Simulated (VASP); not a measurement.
# MgSI (P1) in VASP: single point with r2SCAN

Aim: the single point of MgSI with r2SCAN.

Everything below comes from runs of VASP 6.6.1. Logs are shortened: lines on timing, memory, paths and dates and some standing lists are left out, and cuts for length are marked.

## Step 1: The cell of the first run

The typed cell holds 6 atoms: a = 4.755 Å, b = 4.730 Å, c = 8.168 Å, α = 88.07°, β = 89.49°, γ = 90.96°.

## Step 2: Single point, r2SCAN

Contents of POSCAR:

```
MgSI
1.0
    4.7547260000     -0.0398110000      0.0214730000
   -0.0398110000      4.7294780000      0.0803040000
    0.0366010000      0.1368780000      8.1671540000
Mg I S
2 2 2
Direct
    0.0414150000      0.0284710000      0.9886500000
    0.5081400000      0.5522020000      0.9915870000
    0.5162370000      0.0223950000      0.6330470000
    0.0072330000      0.5179670000      0.3444080000
    0.5015670000      0.9779670000      0.1806200000
    0.9870880000      0.4879320000      0.7945590000
```

Contents of INCAR.step1:

```
PREC     = Accurate       # precision mode
ENCUT    = 660            # plane-wave cutoff, eV
ISMEAR   = -1             # smearing method
SIGMA    = 0.1            # smearing width, eV
LREAL    = F              # projectors in reciprocal space
LASPH    = T              # aspherical terms in the spheres
NELM     = 120            # most SCF steps
NBANDS   = 24             # bands
GGA      = PE             # functional
ALGO     = Normal         # electronic algorithm
EDIFF    = 1E-5           # SCF threshold, eV
LWAVE    = T              # write WAVECAR
LCHARG   = F              # write CHGCAR
GGA_COMPAT= F
```

Contents of INCAR.step2:

```
PREC     = Accurate       # precision mode
ENCUT    = 660            # plane-wave cutoff, eV
EDIFF    = 1E-6           # SCF threshold, eV
ISMEAR   = -1             # smearing method
SIGMA    = 0.1            # smearing width, eV
LREAL    = F              # projectors in reciprocal space
LASPH    = T              # aspherical terms in the spheres
NELM     = 120            # most SCF steps
ALGO     = Normal         # electronic algorithm
ISIF     = 2              # what is computed and relaxed
LWAVE    = F              # write WAVECAR
LCHARG   = F              # write CHGCAR
METAGGA  = R2SCAN         # meta-GGA
LMIXTAU  = T            
NBANDS   = 24             # bands
ISTART   = 1            
GGA_COMPAT= F
```

Contents of KPOINTS:

```
Automatic mesh
0
Gamma
  4 4 3
  0.5 0.5 0
```

Potentials or basis: VASP PAW PBE potentials, release 64 (Mg, I, S).

Run with:

```sh
$ cat potpaw_PBE.64/Mg/POTCAR potpaw_PBE.64/I/POTCAR potpaw_PBE.64/S/POTCAR > POTCAR
$ cp INCAR.step1 INCAR
$ mpirun -np 1 vasp_std > vasp.out
$ cp INCAR.step2 INCAR
$ mpirun -np 1 vasp_std > vasp.out
```

OUTCAR:

```text
PREC = Accurate
   ENCUT = 660
   EDIFF = 1E-6
   ISMEAR = -1
   LREAL = F
   LASPH = T
   NELM = 120
   ISIF = 2
   METAGGA = R2SCAN
   ISTART = 1

 ion  position               nearest neighbor table
   1  0.041  0.028  0.989-   6 2.66   5 2.71   5 3.00   6 3.06   2 3.19   2 3.30   2 3.36   2 3.58

   2  0.508  0.552  0.992-   5 2.58   6 2.80   6 2.98   5 3.08   1 3.19   1 3.30   1 3.36   1 3.58

   3  0.516  0.022  0.633-
   4  0.007  0.518  0.344-
   5  0.502  0.978  0.181-   2 2.58   1 2.71   1 3.00   2 3.08
   6  0.987  0.488  0.795-   1 2.66   2 2.80   2 2.98   1 3.06

  LATTYP: Found a triclinic cell.
 ALAT       =     4.7303272403
 B/A-ratio  =     2.0244087456
 C/A-ratio  =     1.0052034264
 COS(alpha) =     0.0007005665
 COS(beta)  =     0.0167101250
 COS(gamma) =     0.5227089681

  Lattice vectors:

 A1 = (   0.0398110000,  -4.7294780000,  -0.0803040000)
 A2 = (   0.0032100000,  -4.8663560000,  -8.2474580000)
 A3 = (   4.7547260000,  -0.0398110000,   0.0214730000)

Analysis of symmetry for initial positions (statically):
=====================================================================
 Subroutine PRICEL returns:
 Original cell was already a primitive cell.

 Routine SETGRP: Setting up the symmetry group for a
 triclinic supercell.

 Subroutine GETGRP returns: Found  1 space group operations
 (whereof  1 operations were pure point group operations)
 out of a pool of  2 trial point group operations.

The static configuration has the point symmetry C_1 .

Analysis of symmetry for dynamics (positions and initial velocities):
=====================================================================
 Subroutine PRICEL returns:
 Original cell was already a primitive cell.

 Routine SETGRP: Setting up the symmetry group for a
 triclinic supercell.

 Subroutine GETGRP returns: Found  1 space group operations
 (whereof  1 operations were pure point group operations)
 out of a pool of  2 trial point group operations.

The dynamic configuration has the point symmetry C_1 .

 Subroutine INISYM returns: Found  1 space group operations
 (whereof  1 operations are pure point group operations),
 and found     1 'primitive' translations

----------------------------------------------------------------------------------------

                                     Primitive cell

  volume of cell :     183.5887

  direct lattice vectors                    reciprocal lattice vectors
     4.754726000 -0.039811000  0.021473000     0.210336416  0.001787048 -0.000972570
    -0.039811000  4.729478000  0.080304000     0.001787048  0.211515194 -0.003552913
     0.036601000  0.136878000  8.167154000    -0.000570586 -0.002084434  0.122479164

  length of vectors
     4.754941150  4.730327240  8.168382929     0.210346256  0.211552580  0.122498229

  position of ions in fractional coordinates (direct lattice)
     0.041415000  0.028471000  0.988650000
     0.508140000  0.552202000  0.991587000
     0.516237000  0.022395000  0.633047000
     0.007233000  0.517967000  0.344408000
     0.501567000  0.977967000  0.180620000
     0.987088000  0.487932000  0.794559000

  ion indices of the primitive-cell ions
   primitive index   ion index
                 1           1
                 2           2
                 3           3
                 4           4
                 5           5
                 6           6

----------------------------------------------------------------------------------------

 KPOINTS: Automatic mesh

Automatic generation of k-mesh.
 Grid dimensions read from file:
 generate k-points for:    4    4    3

 Generating k-lattice:

  Cartesian coordinates                     Fractional coordinates (reciprocal lattice)
     0.052584104  0.000446762 -0.000243143     0.250000000 -0.000000000  0.000000000
     0.000446762  0.052878799 -0.000888228    -0.000000000  0.250000000 -0.000000000
    -0.000190195 -0.000694811  0.040826388     0.000000000 -0.000000000  0.333333333

  Length of vectors
     0.052586564  0.052888145  0.040832743

  Shift w.r.t. Gamma in fractional coordinates (k-lattice)
     0.500000000  0.500000000  0.000000000

 Subroutine IBZKPT returns following result:
 ===========================================

 Found     24 irreducible k-points:

 Following reciprocal coordinates:
            Coordinates               Weight
  0.125000  0.125000 -0.000000      2.000000
  0.375000  0.125000 -0.000000      2.000000
 -0.375000  0.125000  0.000000      2.000000
 -0.125000  0.125000 -0.000000      2.000000
  0.125000  0.375000 -0.000000      2.000000
  0.375000  0.375000 -0.000000      2.000000
[... 16 lines left out ...]
 -0.375000 -0.125000  0.333333      2.000000
 -0.125000 -0.125000  0.333333      2.000000
   k-points           NKPTS =     24   k-points in BZ     NKDIM =     24   number of bands    NBANDS=     24
   number of dos      NEDOS =    301   number of ions     NIONS =      6
   total plane-waves  NPLWV = 112000
   dimension x,y,z NGX =    40 NGY =   40 NGZ =   70
   dimension x,y,z NGXF=    80 NGYF=   80 NGZF=  140
   ions per type =               2   2   2
   NGX,Y,Z   is equivalent  to a cutoff of  13.99, 14.06, 14.25 a.u.
   NGXF,Y,Z  is equivalent  to a cutoff of  27.97, 28.12, 28.49 a.u.
 SYSTEM =  unknown system
   PREC   = accura    normal or accurate (medium, high low for compatibility)
   ISTART =      1    job   : 0-new  1-cont  2-samecut
   ICHARG =      0    charge: 1-file 2-atom 10-const
   ISPIN  =      1    spin polarized calculation?
   LNONCOLLINEAR =      F non collinear calculations
   LSORBIT =      F    spin-orbit coupling
   LASPH  =      T    aspherical Exc in radial PAW
   ENCUT  =  660.0 eV  48.51 Ry    6.96 a.u.   9.96  9.91 17.11*2*pi/ulx,y,z
   NELM   =    120;   NELMIN=  2; NELMDL=  0     # of ELM steps
   EDIFF  = 0.1E-05   stopping-criterion for ELM
   LREAL  =      F    real-space projection
   EDIFFG = 0.1E-04   stopping-criterion for IOM
   NSW    =      0    number of steps for IOM
   IBRION =     -1    ionic relax: 0-MD 1-quasi-New 2-CG
   NFREE  =      0    steps in history (QN), initial steepest desc. (CG)
   ISIF   =      2    stress and relaxation
   ISYM   =      2    0-nonsym 1-usesym 2-fastsym
   POTIM  = 0.5000    time-step for ionic-motion
   TEBEG  =    0.0;   TEEND  =   0.0 temperature during run
   PSTRESS=    0.0 pullay stress
   NELECT =      30.0000    total number of electrons
   NUPDOWN=      -1.0000    fix difference up-down
   EMIN   =  10.00;   EMAX   =-10.00  energy-range for DOS
   EFERMI =   0.00;   METHOD = LEGACY
   ISMEAR =    -1;   SIGMA  =   0.10  broadening in eV -4-tet -1-fermi 0-gaus
   EFERMI_NEDOS =   21; number of points for ismear=-14 and -15
   IALGO  =     38    algorithm
   IMIX   =      4    mixing-type and parameters
     AMIX     =   0.40;   BMIX     =  1.00
     AMIX_MAG =   1.60;   BMIX_MAG =  1.00
  volume/ion in A,a.u.               =      30.60       206.49
  Fermi-wavevector in a.u.,A,eV,Ry     =   0.895021  1.691345 10.899121  0.801063
  Thomas-Fermi vector in A             =   2.017300
   LORBIT       =      0    0 simple, 1 ext, 2 COOP (PROOUT), +10 PAW based schemes
   METAGGA = R2SCAN    functional components
   LHFCALC =     F    Hartree Fock is set to
   AEXX    =    0.0000 exact exchange contribution
   IVDW    =     0    specifies the selected vdW correction
   LEPSILON=     F    determine dielectric tensor
   LRPA    =     F    only Hartree local field effects (RPA)
 non-spin polarized calculation
  energy-cutoff  :      660.00
  volume of cell :      183.59
 maximum number of plane-waves:      7089
   NGX = 19   NGY = 19   NGZ = 35

 number of electron      29.9999999 magnetization

 Free energy of the ion-electron system (eV)
  ---------------------------------------------------
  ext. energy  EPLUGINS =         0.00000000
  ---------------------------------------------------
  free energy    TOTEN  =       -75.67066584 eV

  energy without entropy =      -75.43548002  energy(sigma->0) =      -75.55307293

 E-fermi :   1.6756     XC(G=0):  -8.6459

 val. band max:        1.6571841665   @ k =   0.1250   0.1250   0.3333
 cond. band min:       1.6789116927   @ k =  -0.3750   0.1250   0.3333
 fundamental gap:      0.0217275262
 Fermi energy:         1.6756017812

 k-point     1 :       0.1250    0.1250   -0.0000
  band No.  band energies     occupation
      1     -10.7349      2.00000
      2     -10.2357      2.00000
      3      -9.6022      2.00000
      4      -9.5317      2.00000
      5      -1.8569      2.00000
      6      -1.0635      2.00000
[... 16 lines left out ...]
     23       8.5067      0.00000
     24       9.7413      0.00000

 k-point     2 :       0.3750    0.1250   -0.0000
  band No.  band energies     occupation
      1     -10.3860      2.00000
      2     -10.0460      2.00000
      3      -9.8648      2.00000
      4      -9.7351      2.00000
      5      -1.9321      2.00000
      6      -1.5636      2.00000
[... 16 lines left out ...]
     23       8.5028      0.00000
     24       9.7843      0.00000

 k-point     3 :      -0.3750    0.1250    0.0000
  band No.  band energies     occupation
      1     -10.4104      2.00000
      2     -10.0378      2.00000
      3      -9.8611      2.00000
      4      -9.7171      2.00000
      5      -1.9511      2.00000
      6      -1.5173      2.00000
[... 16 lines left out ...]
     23       8.4983      0.00000
     24       9.8100      0.00000
[... 514 lines left out ...]
 k-point    23 :      -0.3750   -0.1250    0.3333
  band No.  band energies     occupation
      1     -10.3109      2.00000
      2     -10.1336      2.00000
      3      -9.8483      2.00000
      4      -9.7519      2.00000
      5      -1.5956      2.00000
      6      -1.4796      2.00000
[... 16 lines left out ...]
     23       8.8224      0.00000
     24       9.3819      0.00000

 k-point    24 :      -0.1250   -0.1250    0.3333
  band No.  band energies     occupation
      1     -10.6385      2.00000
      2     -10.3863      2.00000
      3      -9.5571      2.00000
      4      -9.5282      2.00000
      5      -1.5365      2.00000
      6      -0.9515      2.00000
[... 16 lines left out ...]
     23       8.5611      0.00000
     24       9.6723      0.00000

------------------------ aborting loop because EDIFF is reached ----------------------------------------

  FORCE on cell =-STRESS in cart. coord.  units (eV):
  Direction    XX          YY          ZZ          XY          YZ          ZX
  --------------------------------------------------------------------------------------
  -------------------------------------------------------------------------------------
  Total       -5.8497852     -5.4267669     -8.8875235     -0.3911194      0.1979055     -0.0323935
  in kB      -51.0510436    -47.3593654    -77.5613685     -3.4132967      1.7271201     -0.2826978
  external PRESSURE =     -58.6572592 kB  Pullay stress =       0.0000000 kB

 VOLUME and BASIS-vectors are now :
 -----------------------------------------------------------------------------
  energy-cutoff  :      660.00
  volume of cell :      183.59
      direct lattice vectors                 reciprocal lattice vectors
     4.754726000 -0.039811000  0.021473000     0.210336416  0.001787048 -0.000972570
    -0.039811000  4.729478000  0.080304000     0.001787048  0.211515194 -0.003552913
     0.036601000  0.136878000  8.167154000    -0.000570586 -0.002084434  0.122479164

 POSITION                                       TOTAL-FORCE (eV/Angst)
 -----------------------------------------------------------------------------------
      0.23197      0.26833      8.07763        -0.242538      0.138887      0.001103
      2.43038      2.72712      8.15370         0.294061     -0.268742     -0.167406
      2.47684      0.17201      5.18308        -0.084212     -0.058679      0.192192
      0.02638      2.49657      2.85458         0.031085     -0.171504     -0.165138
      2.35249      4.63003      1.56446        -0.175949      0.181709     -2.289260
      4.70299      2.37712      6.54966         0.177553      0.178329      2.428509
 -----------------------------------------------------------------------------------
    total drift:                               -0.000027      0.000039     -0.000294

  FREE ENERGIE OF THE ION-ELECTRON SYSTEM (eV)
  ---------------------------------------------------
  free  energy   TOTEN  =       -75.6706658361 eV

  energy  without entropy=      -75.4354800167  energy(sigma->0) =      -75.55307293
```

It took 8.4 min on 1 thread of AMD EPYC 7R13, shared host; peak memory 0.42 GiB.

Results:

| Item | Value |
| --- | --- |
| Free energy | -75.6707 eV |
| Pressure | -5.9 GPa |
| Largest force | 2.442 eV/Å |
| Band gap on the k mesh | zero (bands 15 and 16 overlap by 0.31 eV) |

Forces in eV/Å, atoms in the order of the input:
```
Mg  -0.243  0.139  0.001
Mg   0.294 -0.269 -0.167
I   -0.084 -0.059  0.192
I    0.031 -0.172 -0.165
S   -0.176  0.182 -2.289
S    0.178  0.178  2.429
```

Stress tensor (GPa, compression positive):
```
-5.11 -0.34 -0.03
-0.34 -4.74  0.17
-0.03  0.17 -7.76
```

Levels at points of the mesh, in eV from the Fermi level:
```
           k point  band 12  band 13  band 14  band 15  band 16  band 17  band 18  band 19
(0.12, 0.12, 0.00)    -0.60    -0.47    -0.43    -0.03     0.18     3.18     3.60     4.86
```

Caveat: the cell stands under tension; the PAW data sets were made with another functional, which shifts forces and pressure a little; spin-orbit coupling is left out, which moves the levels of the heavy elements.

The gap in the log of VASP goes by the Fermi energy; the results here count the filled bands.